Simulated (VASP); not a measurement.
Output of a VASP run:

### OSZICAR
```
       N       E                     dE             d eps       ncg     rms          rms(c)
DAV:   1     0.204356198006E+03    0.20436E+03   -0.17838E+04  1124   0.963E+02
DAV:   2    -0.290017111331E+02   -0.23336E+03   -0.22799E+03  1286   0.259E+02
DAV:   3    -0.412077082603E+02   -0.12206E+02   -0.12146E+02  1368   0.598E+01
DAV:   4    -0.413886340233E+02   -0.18093E+00   -0.18055E+00  1298   0.729E+00
DAV:   5    -0.413931628325E+02   -0.45288E-02   -0.45269E-02  1379   0.995E-01    0.161E+01
DAV:   6    -0.400008949661E+02    0.13923E+01   -0.35237E+00  1294   0.205E+01    0.114E+01
DAV:   7    -0.398517111490E+02    0.14918E+00   -0.16292E+00  1319   0.640E+00    0.415E+00
DAV:   8    -0.398271244567E+02    0.24587E-01   -0.19476E-01  1284   0.454E+00    0.100E+00
DAV:   9    -0.398255297481E+02    0.15947E-02   -0.21572E-02  1361   0.180E+00    0.233E-01
DAV:  10    -0.398251476395E+02    0.38211E-03   -0.14764E-03  1300   0.293E-01    0.764E-02
DAV:  11    -0.398251522843E+02   -0.46448E-05   -0.80834E-04  1362   0.255E-01    0.589E-02
DAV:  12    -0.398251337444E+02    0.18540E-04   -0.18674E-04  1292   0.144E-01    0.349E-02
DAV:  13    -0.398251372110E+02   -0.34666E-05   -0.98299E-06  1361   0.302E-02    0.152E-02
DAV:  14    -0.398251348801E+02    0.23309E-05   -0.82731E-06  1284   0.359E-02    0.217E-03
DAV:  15    -0.398251349027E+02   -0.22573E-07   -0.18335E-06   831   0.843E-03
   1 F= -.39825135E+02 E0= -.39825135E+02  d E =-.173663E-09
```

OUTCAR:
```
------------------------ aborting loop because EDIFF is reached ----------------------------------------
  FORCE on cell =-STRESS in cart. coord.  units (eV):
  Direction    XX          YY          ZZ          XY          YZ          ZX
  --------------------------------------------------------------------------------------
  Total        0.7962915      0.7962915     -0.0445511      0.0000000      0.0000000      0.0000000
  in kB        7.7611127      7.7611127     -0.4342208      0.0000000      0.0000000      0.0000000
  external PRESSURE =       5.0293349 kB  Pullay stress =       0.0000000 kB
  volume of cell :      164.38
      direct lattice vectors                 reciprocal lattice vectors
    -2.752495000  2.752495000  5.424324000     0.000000000  0.181653373  0.092177385
     2.752495000 -2.752495000  5.424324000     0.181653373  0.000000000  0.092177385
     2.752495000  2.752495000 -5.424324000     0.181653373  0.181653373  0.000000000
  FREE ENERGIE OF THE ION-ELECTRON SYSTEM (eV)
  ---------------------------------------------------
  free  energy   TOTEN  =       -39.8251349027 eV

  energy  without entropy=      -39.8251349025  energy(sigma->0) =      -39.82513490
```
(Selected blocks of OUTCAR.)

File POSCAR:
```
CdSiP2
1
   -2.7524950000     2.7524950000     5.4243240000
    2.7524950000    -2.7524950000     5.4243240000
    2.7524950000     2.7524950000    -5.4243240000
Cd Si P
2 2 4
Direct
  0.7500000000   0.2500000000   0.5000000000
  0.0000000000   0.0000000000   0.0000000000
  0.2500000000   0.7500000000   0.5000000000
  0.5000000000   0.5000000000   0.0000000000
  0.1324000000   0.1250000000   0.5074000000
  0.6176000000   0.6250000000   0.4926000000
  0.3750000000   0.8676000000   0.9926000000
  0.8750000000   0.3824000000   0.0074000000
```

Task: Reconstruct the remaining input files.

Result: This is not unique; one that fits is the input of the run itself, LDA (Ceperley-Alder, Perdew-Zunger), plane waves, VASP's LDA PAW potentials (set 64).

File KPOINTS:
```
Automatic mesh
0
G
 5 5 5
```

**INCAR**
```
ALGO=Normal
EDIFF=1E-6
ENCUT=300
ISIF=2
ISMEAR=0
LASPH=.TRUE.
LCHARG=.FALSE.
LMAXMIX=4
LREAL=.FALSE.
LWAVE=.FALSE.
NELM=100
PREC=Accurate
SIGMA=0.136
SYSTEM=CdSiP2
```

POTCAR, in this order: Cd Si P (LDA.64 set). Program: vasp_std.

At this cut-off the stress carries a Pulay error, which pulls relaxed volumes low.

The structure was generated: CdSiP2 was put into an ordered model structure, which need not be its known phase. The cell was not relaxed at this level. The run is one of a series of settings (GGA removed, POTCAR Cd Si P (LDA.64 set) against the base run), some of them coarse on purpose.
